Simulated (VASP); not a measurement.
# N on Cu(111): which site?, part 3 of 7

Where does N sit on Cu(111), and how strongly does it bind?

VASP 6.6.1, plane waves and PAW; the level of theory is named at each step.

So far. Step 3 (The bulk reference, job self-consistent run, k-mesh …): The run ends at a pressure of -0.65 GPa. Step 4 (Relaxing the slab): The run ended after 8 ionic steps, 0.017 eV below its first step, once the forces on the free atoms met EDIFFG = -0.03.

## 5. Potential and states of the slab

Level of this step: RPBE; plane waves and PAW (Cu) (VASP).

A static run writes the electrostatic potential without exchange and correlation (LVHAR), which is flat in the vacuum and gives the level to count from. The dipole correction cancels the field that unlike faces would set up across the vacuum.

INCAR reads:

```
SYSTEM = Cu
PREC = Normal
ENCUT = 440
EDIFF = 1E-06
NELM = 120
ISMEAR = 1
SIGMA = 0.15
LREAL = Auto
ALGO = Fast
GGA = RP
NBANDS = 81
LASPH = .TRUE.
LORBIT = 11
LWAVE = .FALSE.
LCHARG = .FALSE.
KPAR = 4
IDIPOL = 3
LDIPOL = .TRUE.
DIPOL = 0.5 0.5 0.498
LVHAR = .TRUE.
LVACPOTAV = .TRUE.
NEDOS = 1500
```

POSCAR reads:

```
Cu
1.0
    5.2047758275      0.0000000000      0.0000000000
    2.6023879138      4.5074680876      0.0000000000
    0.0000000000      0.0000000000     19.2496816677
Cu
12
Selective dynamics
Direct
    0.1666666700      0.1666666700      0.3896168300  F F F
    0.6666666700      0.1666666700      0.3896168300  F F F
    0.1666666700      0.6666666700      0.3896168300  F F F
    0.6666666700      0.6666666700      0.3896168300  F F F
    0.8333333300      0.3333333300      0.4981014767  T T T
    0.3333333300      0.3333333300      0.4981014767  T T T
    0.8333333300      0.8333333300      0.4981014767  T T T
    0.3333333300      0.8333333300      0.4981014767  T T T
    0.0000000000      0.0000000000      0.6065578996  T T T
    0.5000000000      0.0000000000      0.6065578996  T T T
    0.0000000000      0.5000000000      0.6065578996  T T T
    0.5000000000      0.5000000000      0.6065578996  T T T
```

KPOINTS reads:

```
Automatic mesh
0
Gamma
6 6 1
0 0 0
```

PAW data sets: Cu (PBE family, release 64).

Command:

```sh
mpirun -np 4 vasp_std
```

The program printed:

```text
[... set-up lines as in an earlier step ...]
 entering main loop
       N       E                     dE             d eps       ncg     rms          rms(c)
DAV:   1     0.112794254371E+04    0.11279E+04   -0.50411E+04  1134   0.171E+03
DAV:   2     0.759491206461E+02   -0.10520E+04   -0.10159E+04  1134   0.393E+02
DAV:   3    -0.387871831183E+02   -0.11474E+03   -0.10634E+03  1213   0.184E+02
DAV:   4    -0.436793078420E+02   -0.48921E+01   -0.48333E+01  1251   0.504E+01
DAV:   5    -0.438141270553E+02   -0.13482E+00   -0.13440E+00  1420   0.637E+00    0.236E+01
RMM:   6    -0.396240860084E+02    0.41900E+01   -0.98881E+01  1205   0.916E+01    0.138E+01
RMM:   7    -0.356829790645E+02    0.39411E+01   -0.21523E+01  1163   0.469E+01    0.176E+00
RMM:   8    -0.357093757494E+02   -0.26397E-01   -0.14622E+00  1247   0.593E+00    0.117E+00
RMM:   9    -0.357107184852E+02   -0.13427E-02   -0.29596E-01  1252   0.286E+00    0.612E-01
RMM:  10    -0.357089968403E+02    0.17216E-02   -0.93299E-02  1315   0.193E+00    0.303E-01
RMM:  11    -0.357031601799E+02    0.58367E-02   -0.22092E-02  1266   0.108E+00    0.284E-01
RMM:  12    -0.357018189728E+02    0.13412E-02   -0.10773E-02  1281   0.688E-01    0.208E-01
RMM:  13    -0.356989679040E+02    0.28511E-02   -0.60519E-03  1290   0.515E-01    0.156E-01
RMM:  14    -0.356978680542E+02    0.10998E-02   -0.32712E-03  1282   0.451E-01    0.615E-02
RMM:  15    -0.356982162684E+02   -0.34821E-03   -0.15443E-03  1310   0.161E-01    0.513E-02
RMM:  16    -0.356987664873E+02   -0.55022E-03   -0.39616E-04  1351   0.102E-01    0.314E-02
RMM:  17    -0.356989814328E+02   -0.21495E-03   -0.40454E-04  1292   0.159E-01    0.445E-02
RMM:  18    -0.356990281430E+02   -0.46710E-04   -0.14813E-04  1261   0.106E-01    0.114E-02
RMM:  19    -0.356990830001E+02   -0.54857E-04   -0.48014E-05  1274   0.433E-02    0.120E-02
RMM:  20    -0.356991595090E+02   -0.76509E-04   -0.35777E-05  1258   0.463E-02    0.801E-03
RMM:  21    -0.356992222915E+02   -0.62782E-04   -0.10450E-05  1159   0.227E-02    0.246E-03
RMM:  22    -0.356992481429E+02   -0.25851E-04   -0.44675E-06   918   0.928E-03    0.120E-03
RMM:  23    -0.356992579252E+02   -0.97823E-05   -0.14521E-06   793   0.825E-03    0.112E-03
RMM:  24    -0.356992590973E+02   -0.11722E-05   -0.54353E-07   743   0.550E-03    0.971E-04
RMM:  25    -0.356992591890E+02   -0.91695E-07   -0.21886E-07   712   0.406E-03
 -----------------------------------------------------------------------------
|                                                                             |
|           W    W    AA    RRRRR   N    N  II  N    N   GGGG   !!!           |
|           W    W   A  A   R    R  NN   N  II  NN   N  G    G  !!!           |
|           W    W  A    A  R    R  N N  N  II  N N  N  G       !!!           |
|           W WW W  AAAAAA  RRRRR   N  N N  II  N  N N  G  GGG   !            |
|           WW  WW  A    A  R   R   N   NN  II  N   NN  G    G                |
|           W    W  A    A  R    R  N    N  II  N    N   GGGG   !!!           |
|                                                                             |
|     Did not find any points to average over, which means that no vacuum     |
|     field-free region was found. Please increase the size of  your cell     |
|     in the dimension of the dipole correction to obtain accurate            |
|     workfunction values.                                                    |
|                                                                             |
 -----------------------------------------------------------------------------

   1 F= -.35699259E+02 E0= -.35683775E+02  d E =-.464534E-01
```

It took 35 s on 4 MPI ranks of Intel Xeon 6975P-C (Granite Rapids), shared host; peak memory 1.3 GiB; 2.3 min of CPU time.

Parts of OUTCAR (step 5):

```text
   NELECT =     132.0000    total number of electrons

 dipolmoment           0.000000      0.000000     -0.000094 electrons x Angstroem

 E-fermi :  -0.6149

 k-point     1 :       0.0000    0.0000    0.0000
  band No.  band energies     occupation
    ...
     59      -1.9198      2.00000
     60      -1.9198      2.00000
     61      -1.9061      2.00000
     62      -1.9061      2.00000
     63      -1.9061      2.00000
     64      -0.5247      0.15899
     65      -0.5151      0.10590
     66      -0.5151      0.10590
     67      -0.5151      0.10572
     68       0.5326     -0.00000
    ...

  Total       -3.4014135     -3.4014135     -0.8021410     -0.0000000      0.0000000      0.0000000
  in kB      -12.0673461    -12.0673461     -2.8457915     -0.0000000      0.0000000      0.0000000
  external PRESSURE =      -8.9934946 kB  Pullay stress =       0.0000000 kB

 POSITION                                       TOTAL-FORCE (eV/Angst)
 -----------------------------------------------------------------------------------
      1.30119      0.75124      7.50000        -0.000000      0.000000     -0.001285
      3.90358      0.75124      7.50000        -0.000000     -0.000000     -0.001285
      2.60239      3.00498      7.50000        -0.000000      0.000000     -0.001285
      5.20478      3.00498      7.50000        -0.000000      0.000000     -0.001285
      5.20478      1.50249      9.58829         0.000000      0.000000     -0.009035
      2.60239      1.50249      9.58829         0.000000     -0.000000     -0.009035
      6.50597      3.75622      9.58829         0.000000     -0.000000     -0.009035
      3.90358      3.75622      9.58829         0.000000     -0.000000     -0.009035
      0.00000      0.00000     11.67605         0.000000      0.000000      0.010319
      2.60239      0.00000     11.67605        -0.000000     -0.000000      0.010319
      1.30119      2.25373     11.67605        -0.000000     -0.000000      0.010319
      3.90358      2.25373     11.67605         0.000000      0.000000      0.010319
 -----------------------------------------------------------------------------------
    total drift:                                0.000021      0.000012     -0.048479

  FREE ENERGIE OF THE ION-ELECTRON SYSTEM (eV)
  ---------------------------------------------------
  free  energy   TOTEN  =       -35.6992591890 eV

  energy  without entropy=      -35.6528057599  energy(sigma->0) =      -35.68377471

 vacuum level on the upper side and lower side of the slab         3.887         3.888

[... 7 parts as in an earlier step ...]

[... 10 further parts left out ...]
```

Numbers from this step:

- electronic cycles: 25
- dipole moment: 0, 0, -9.40e-5 e·Å
- vacuum levels: 3.887, 3.888 eV
- work functions of the upper and lower face: 4.502, 4.503 eV

Zero at the Fermi level. The planar average of the electrostatic potential by height:

```
height (Å)  planar average of the electrostatic potential (eV)
         0                                                4.50
         1                                                4.50
         2                                                4.50
         3                                                4.50
         4                                                4.50
         5                                                4.44
         6                                                3.65
         7                                               -7.81
         8                                               -7.81
         9                                               -6.10
        10                                               -9.94
        11                                               -3.96
        12                                               -11.3
        13                                                3.17
        14                                                4.40
        15                                                4.49
        16                                                4.50
        17                                                4.50
        18                                                4.50
        19                                                4.50
```

Density of states in the PAW spheres, an atom over height of the layer and energy from the Fermi level.

Ten even steps from '_' (0.02 states/eV) to '@' (4.73 states/eV), each cell a mean:
```
______
______
______
______
......
@@@@@@
@@##@@
%%++%%
%%##%%
==++==
--==--
::==::
..--..
__..__
______
______
______
______
______
______
______
______
```
Columns: height of the layer (Å) from 7.5 to 11.7; rows upwards: energy from the Fermi level (eV) from -7.9 to 0.5.

The map of layer states is cut here 0.5 eV above the Fermi level, so it leaves out the states above that.

The vacuum level lies 4.50 eV above the Fermi level at the upper face; both faces agree, as the slab has next to no dipole.

The program found no field-free point at its default tolerance, but its printed level agrees with the flat part of the planar average.

On this mesh the fine structure of the density of states is sampling noise, and high empty states may be cut by the number of bands.

## 6. Relaxing the atoms

This step: RPBE; plane waves and PAW (N) (VASP 6.6.1).

System of this step: N2. The cell holds 2 atoms: 2 N. Its edges and angles: a = 11.000 Å, b = 11.500 Å, c = 14.000 Å, α = 90.0°, β = 90.0°, γ = 90.0°. Vacuum lies along a, b and c.

The reference for N is the N2 molecule, relaxed in a box at the cutoff of the large cell.

INCAR reads:

```
SYSTEM = N
PREC = Normal
ENCUT = 440
EDIFF = 1E-05
NELM = 120
ISMEAR = 0
SIGMA = 0.01
LREAL = Auto
ALGO = Fast
GGA = RP
NBANDS = 11
LORBIT = 11
LWAVE = .FALSE.
LCHARG = .FALSE.
NCORE = 4
LASPH = .TRUE.
IBRION = 2
NSW = 20
ISIF = 2
EDIFFG = -0.03
POTIM = 0.4
MAXMIX = 40
ISYM = 0
```

POSCAR reads:

```
N
1.0
   11.0000000000      0.0000000000      0.0000000000
    0.0000000000     11.5000000000      0.0000000000
    0.0000000000      0.0000000000     14.0000000000
N
2
Direct
    0.5000000000      0.5000000000      0.4607142900
    0.5000000000      0.5000000000      0.5392857100
```

KPOINTS reads:

```
Automatic mesh
0
Gamma
1 1 1
0 0 0
```

Potentials, in the order of the species: N (PBE family, release 64).

Command:

```sh
mpirun -np 4 vasp_gam
```

The program printed:

```text
[banner, memory and clock lines left out]
running    4 mpi-ranks, on    1 nodes
 distrk:  each k-point on    4 cores,    1 groups
 distr:  one band on    4 cores,    1 groups

 POSCAR found type information on POSCAR N
 POSCAR found :  1 types and       2 ions
|                                                                             |
|               ----> ADVICE to this user running VASP <----                  |
|                                                                             |
|     You have a (more or less) 'small supercell' and for smaller cells       |
|     it is recommended to use the reciprocal-space projection scheme!        |
|     The real-space optimization is not efficient for small cells and it     |
|     is also less accurate ...                                               |
|     Therefore, set LREAL=.FALSE. in the INCAR file.                         |
|                                                                             |

 [... a notice as in an earlier step ...]

 LDA part: xc-table for (Slater+PW92), standard interpolation
 POSCAR, INCAR and KPOINTS ok, starting setup
 FFT: planning ... GRIDC
 FFT: planning ... GRID_SOFT
 FFT: planning ... GRID
 WAVECAR not read
 entering main loop
       N       E                     dE             d eps       ncg     rms          rms(c)
DAV:   1     0.100179486967E+03    0.10018E+03   -0.17557E+03    30   0.369E+02
DAV:   2     0.171453739065E+02   -0.83034E+02   -0.82711E+02    41   0.755E+01
DAV:   3    -0.152321682330E+02   -0.32378E+02   -0.32288E+02    25   0.834E+01
DAV:   4    -0.170941237929E+02   -0.18620E+01   -0.18577E+01    28   0.266E+01
DAV:   5    -0.171099545815E+02   -0.15831E-01   -0.15831E-01    25   0.228E+00    0.804E+00
RMM:   6    -0.164148730203E+02    0.69508E+00   -0.80474E-01    22   0.583E+00    0.460E+00
RMM:   7    -0.162608447308E+02    0.15403E+00   -0.12190E+00    22   0.680E+00    0.117E+00
RMM:   8    -0.162601748513E+02    0.66988E-03   -0.22816E-01    22   0.352E+00    0.561E-01
RMM:   9    -0.162501588389E+02    0.10016E-01   -0.28129E-02    22   0.131E+00    0.703E-02
RMM:  10    -0.162523991314E+02   -0.22403E-02   -0.10521E-02    22   0.620E-01    0.117E-01
RMM:  11    -0.162533701957E+02   -0.97106E-03   -0.17170E-03    22   0.320E-01    0.271E-02
RMM:  12    -0.162536600349E+02   -0.28984E-03   -0.15637E-04    22   0.795E-02    0.140E-02
RMM:  13    -0.162548678926E+02   -0.12079E-02   -0.30881E-04    21   0.803E-02    0.806E-03
RMM:  14    -0.162550391160E+02   -0.17122E-03   -0.15798E-04    22   0.417E-02    0.514E-03
RMM:  15    -0.162553013235E+02   -0.26221E-03   -0.18040E-05    19   0.213E-02    0.539E-03
RMM:  16    -0.162553967703E+02   -0.95447E-04   -0.14198E-05    18   0.185E-02    0.173E-03
RMM:  17    -0.162554354207E+02   -0.38650E-04   -0.41000E-06    17   0.104E-02    0.208E-03
RMM:  18    -0.162554527721E+02   -0.17351E-04   -0.95004E-07    15   0.560E-03    0.241E-03
RMM:  19    -0.162554582278E+02   -0.54558E-05   -0.53934E-07    15   0.522E-03
   1 F= -.16255458E+02 E0= -.16255458E+02  d E =-.162555E+02
 curvature:   0.00 expect dE= 0.000E+00 dE for cont linesearch  0.000E+00
 trial: gam= 0.00000 g(F)=  0.751E+00 g(S)=  0.000E+00 ort = 0.000E+00 (trialstep = 0.100E+01)
 search vector abs. value=  0.751E+00
 bond charge predicted
       N       E                     dE             d eps       ncg     rms          rms(c)
DAV:   1    -0.144046679508E+02    0.18508E+01   -0.14631E+02    22   0.961E+01    0.469E+00
RMM:   2    -0.140865468459E+02    0.31812E+00   -0.25514E+00    22   0.116E+01    0.129E+00
RMM:   3    -0.142781962448E+02   -0.19165E+00   -0.46379E-01    22   0.489E+00    0.192E+00
RMM:   4    -0.141456283637E+02    0.13257E+00   -0.18454E-01    22   0.293E+00    0.706E-01
RMM:   5    -0.141487932112E+02   -0.31648E-02   -0.50738E-02    22   0.157E+00    0.395E-01
RMM:   6    -0.141532173560E+02   -0.44241E-02   -0.12003E-02    22   0.734E-01    0.235E-01
RMM:   7    -0.141546448984E+02   -0.14275E-02   -0.90720E-03    22   0.555E-01    0.697E-02
RMM:   8    -0.141563938583E+02   -0.17490E-02   -0.42350E-03    22   0.378E-01    0.799E-02
RMM:   9    -0.141568407526E+02   -0.44689E-03   -0.85584E-04    23   0.167E-01    0.743E-02
RMM:  10    -0.141567996547E+02    0.41098E-04   -0.24245E-04    22   0.988E-02    0.350E-02
RMM:  11    -0.141568770916E+02   -0.77437E-04   -0.22191E-04    22   0.868E-02    0.968E-03
RMM:  12    -0.141569097620E+02   -0.32670E-04   -0.13628E-05    17   0.281E-02    0.304E-03
RMM:  13    -0.141569297204E+02   -0.19958E-04   -0.82724E-06    17   0.167E-02    0.599E-03
RMM:  14    -0.141569363315E+02   -0.66111E-05   -0.21757E-06    17   0.986E-03
   2 F= -.14156936E+02 E0= -.14156936E+02  d E =0.209852E+01
[...]
3 F= -.16284722E+02 E0= -.16284722E+02  d E =-.292633E-01
[...]
4 F= -.16285180E+02 E0= -.16285180E+02  d E =-.297213E-01
[...]
5 F= -.16285174E+02 E0= -.16285174E+02  d E =-.297156E-01
[...]
6 F= -.16285176E+02 E0= -.16285176E+02  d E =-.235010E-05
 ZBRENT: can't locate minimum, use default step
 trial-energy change:   -0.000002  1 .order   -0.000001   -0.000001   -0.000001
 step:   3.2639(harm= 15.5752)  dis= 0.00006  next Energy=   -16.285185 (dE=-0.113E-04)
 bond charge predicted
       N       E                     dE             d eps       ncg     rms          rms(c)
DAV:   1    -0.162851801495E+02   -0.42981E-05   -0.18643E-05    25   0.370E-02    0.420E-03
RMM:   2    -0.162851804981E+02   -0.34861E-06   -0.24788E-07    12   0.397E-03
   7 F= -.16285180E+02 E0= -.16285180E+02  d E =-.670914E-05
 curvature:  -0.03 expect dE=-0.867E-06 dE for cont linesearch -0.862E-06
 trial: gam=-0.25000 g(F)=  0.292E-04 g(S)=  0.000E+00 ort = 0.728E-06 (trialstep = 0.827E-03)
 search vector abs. value=  0.288E-04
 reached required accuracy - stopping structural energy minimisation
```

The job ended after 13 s (4 MPI ranks; peak memory 0.92 GiB).

Parts of OUTCAR (step 6):

```text
   k-points           NKPTS =      1   k-points in BZ     NKDIM =      1   number of bands    NBANDS=     11

   ENCUT  =  440.0 eV  32.34 Ry    5.69 a.u.  18.81 19.67 23.94*2*pi/ulx,y,z

   NELECT =      10.0000    total number of electrons

 E-fermi :  -9.9800

 k-point     1 :       0.0000    0.0000    0.0000
  band No.  band energies     occupation
      1     -28.0327      2.00000
      2     -13.5605      2.00000
      3     -11.3483      2.00000
      4     -11.3480      2.00000
      5     -10.0762      2.00000
      6      -2.0513      0.00000
      7      -2.0510      0.00000
      8      -0.2146      0.00000
      9       0.5713      0.00000
     10       0.5837      0.00000
    ...

  Total       -0.4037992     -0.4269990     -0.4576097      0.0000005     -0.0000025     -0.0000021
  in kB       -0.3653066     -0.3862948     -0.4139875      0.0000004     -0.0000023     -0.0000019
  external PRESSURE =      -0.3885296 kB  Pullay stress =       0.0000000 kB

 POSITION                                       TOTAL-FORCE (eV/Angst)
 -----------------------------------------------------------------------------------
      5.50000      5.75000      6.44033        -0.000010     -0.000010     -0.019440
      5.50000      5.75000      7.55967         0.000010      0.000010      0.019440
 -----------------------------------------------------------------------------------
    total drift:                               -0.000035      0.000009      0.000014

  FREE ENERGIE OF THE ION-ELECTRON SYSTEM (eV)
  ---------------------------------------------------
  free  energy   TOTEN  =       -16.2851804981 eV

  energy  without entropy=      -16.2851804981  energy(sigma->0) =      -16.28518050

[... 1 part as in an earlier step ...]

[... 7 further parts left out ...]
```

CONTCAR:

```
N
   1.00000000000000
    11.0000000000000000    0.0000000000000000    0.0000000000000000
     0.0000000000000000   11.5000000000000000    0.0000000000000000
     0.0000000000000000    0.0000000000000000   14.0000000000000000
  N
     2
Direct
     0.4999999258620373    0.4999999351177608    0.4600235510266605
     0.5000000741379628    0.5000000648822392    0.5399764489733394
```

Step by step:

```
step  energy less that of the first step (eV)  largest force (eV/Å)
   1                                   0.0000                3.1191
   2                                   2.0985               14.4560
   3                                  -0.0293                0.3739
   4                                  -0.0297                0.0398
   5                                  -0.0297                0.0389
   6                                  -0.0297                0.0369
   7                                  -0.0297                0.0194
```

The relaxed structure:

```xyz
2
Lattice="11.0000 0.0000 0.0000 0.0000 11.5000 0.0000 0.0000 0.0000 14.0000" Properties=species:S:1:pos:R:3
N     5.5000    5.7500    6.4403
N     5.5000    5.7500    7.5597
```

This step gave:

```
electronic cycles                                     : 51
electrons                                             : 10
free energy (TOTEN)                                   : -16.29 eV
gap between the highest filled and lowest empty level : 8.025 eV
```

The run ended after 7 ionic steps, 0.030 eV below its first step, once the forces on the free atoms met EDIFFG = -0.03.

Energy at zero smearing: -16.28518 eV.

[end of part 3 of 7]

[Lines on the potential files, build, host, timing and source positions are cut from VASP's logs without a mark.]

[Logs are printed without paths, hosts, clocks, repeated set-up lines and the standing remarks that a program may print on its own settings, such as how far it seeks lower states.]

[Hosts, paths, dates, database ids (printed as entryN), source tags and the programs' standing remarks are cut or masked in the printed files.]

[Runs that stopped without an error message from VASP are left out.]

[In band tables of VASP the shares of atoms and orbitals are scaled to a sum of 1 inside the atoms' spheres.]
